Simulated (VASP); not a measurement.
Given:

```
CELL_PARAMETERS angstrom
      6.99273     0.00000     0.00000
      0.00000     4.18004     0.00000
      0.00000     0.00000     7.97604
ATOMIC_POSITIONS crystal
  Si 0.75346 0.25000 0.62486
  Si 0.25346 0.25000 0.87514
  Si 0.24654 0.75000 0.37514
  Si 0.74654 0.75000 0.12486
  Mg 0.63986 0.25000 0.93892
  Mg 0.13986 0.25000 0.56108
  Mg 0.36014 0.75000 0.06108
  Mg 0.86014 0.75000 0.43892
  Mg 0.53237 0.25000 0.33457
  Mg 0.03237 0.25000 0.16543
  Mg 0.46763 0.75000 0.66543
  Mg 0.96763 0.75000 0.83457
```

The numbers are results of r2SCAN meta-GGA, VASP's PBE PAW potentials (set 64) (plane waves; VASP 6.6.1), not measurements. Settings: 400 eV cut-off, 5×8×5 Γ-centred mesh, tetrahedra with Blöchl corrections, potentials Si Mg.

Task: Give the energies of bands 9 to 22 at the high-symmetry points, in eV from the Fermi level.

Result: 
```json
[
 {"band": "9", "Γ": "-3.22", "X": "-1.33", "S": "-3.46", "Y": "-3.60", "Z": "-2.41", "U": "-2.02", "R": "-2.07", "T": "-3.48"},
 {"band": "10", "Γ": "-1.74", "X": "-1.33", "S": "-3.46", "Y": "-3.60", "Z": "-2.41", "U": "-2.02", "R": "-2.07", "T": "-3.48"},
 {"band": "11", "Γ": "-1.35", "X": "-1.15", "S": "-3.46", "Y": "-2.58", "Z": "-1.28", "U": "-1.80", "R": "-2.07", "T": "-2.55"},
 {"band": "12", "Γ": "-0.27", "X": "-1.15", "S": "-3.46", "Y": "-2.58", "Z": "-1.28", "U": "-1.80", "R": "-2.07", "T": "-2.55"},
 {"band": "13", "Γ": "-0.14", "X": "-0.80", "S": "-1.08", "Y": "-2.33", "Z": "-0.97", "U": "-0.80", "R": "-1.49", "T": "-2.05"},
 {"band": "14", "Γ": "-0.13", "X": "-0.80", "S": "-1.08", "Y": "-2.33", "Z": "-0.97", "U": "-0.80", "R": "-1.49", "T": "-2.05"},
 {"band": "15", "Γ": "-0.10", "X": "-0.12", "S": "-1.08", "Y": "-1.49", "Z": "0.10", "U": "-0.67", "R": "-1.49", "T": "-1.31"},
 {"band": "16", "Γ": "0.28", "X": "-0.12", "S": "-1.08", "Y": "-1.49", "Z": "0.10", "U": "-0.67", "R": "-1.49", "T": "-1.31"},
 {"band": "17", "Γ": "0.72", "X": "0.57", "S": "1.42", "Y": "-0.29", "Z": "1.31", "U": "1.33", "R": "0.59", "T": "0.32"},
 {"band": "18", "Γ": "1.06", "X": "0.57", "S": "1.42", "Y": "-0.29", "Z": "1.31", "U": "1.33", "R": "0.59", "T": "0.32"},
 {"band": "19", "Γ": "2.04", "X": "1.55", "S": "1.42", "Y": "2.12", "Z": "3.00", "U": "1.94", "R": "0.59", "T": "1.05"},
 {"band": "20", "Γ": "2.60", "X": "1.55", "S": "1.42", "Y": "2.12", "Z": "3.00", "U": "1.94", "R": "0.59", "T": "1.05"},
 {"band": "21", "Γ": "2.75", "X": "2.21", "S": "2.94", "Y": "3.30", "Z": "3.18", "U": "3.14", "R": "1.51", "T": "1.59"},
 {"band": "22", "Γ": "2.96", "X": "2.21", "S": "2.94", "Y": "3.30", "Z": "3.18", "U": "3.15", "R": "1.51", "T": "1.59"}
]
```

It has no gap at this level: it comes out as a metal or semimetal.

The structure was generated: Mg2Si was put into the cotunnite type (Pnma), which need not be its known phase. It was relaxed first, which changed the volume by -23 %.
